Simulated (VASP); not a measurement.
The cell holds one KBr (rock salt) (110) slab, with vacuum along c, ions free to move until forces fall under 0.03 eV/Å, no reconstruction beyond this cell, dipole correction on. Ionisation potential and electron affinity count from the cell's own band edges, surface states included.

Here is the system:

```yaml
crystal:
  lattice:
    - [4.74132, 0.00000, 0.00000]
    - [0.00000, 6.70524, 0.00000]
    - [0.00000, 0.00000, 24.72182]
  atoms:
    - { symbol: K, position: [0.00000, 0.00000, 0.36272] }
    - { symbol: K, position: [0.50000, 0.50000, 0.44752] }
    - { symbol: K, position: [0.00000, 0.00000, 0.55248] }
    - { symbol: K, position: [0.50000, 0.50000, 0.63728] }
    - { symbol: Br, position: [0.50000, 0.00000, 0.45139] }
    - { symbol: Br, position: [0.00000, 0.50000, 0.35691] }
    - { symbol: Br, position: [0.50000, 0.00000, 0.64309] }
    - { symbol: Br, position: [0.00000, 0.50000, 0.54861] }
```

All values below come from PBE GGA, VASP's PBE PAW potentials (set 64) (plane waves; VASP). Numerical set-up: 400 eV cut-off, 4×3×1 Γ-centred mesh, Gaussian smearing of 0.050 eV, potentials K_sv Br.

Slab and bulk use different k-meshes, so the surface energy is good to a few per cent at best.

Problem. Predict its surface energy, ionisation potential, electron affinity, band gap (on the k-mesh).

Solution. 
```yaml
surface_energy: 0.21 J/m²
ionisation_potential: 5.61 eV
electron_affinity: 1.80 eV
band gap (on the k-mesh): 3.82 eV
```

The cell is a thin slab with vacuum, built from KBr (rock salt): (110) face.
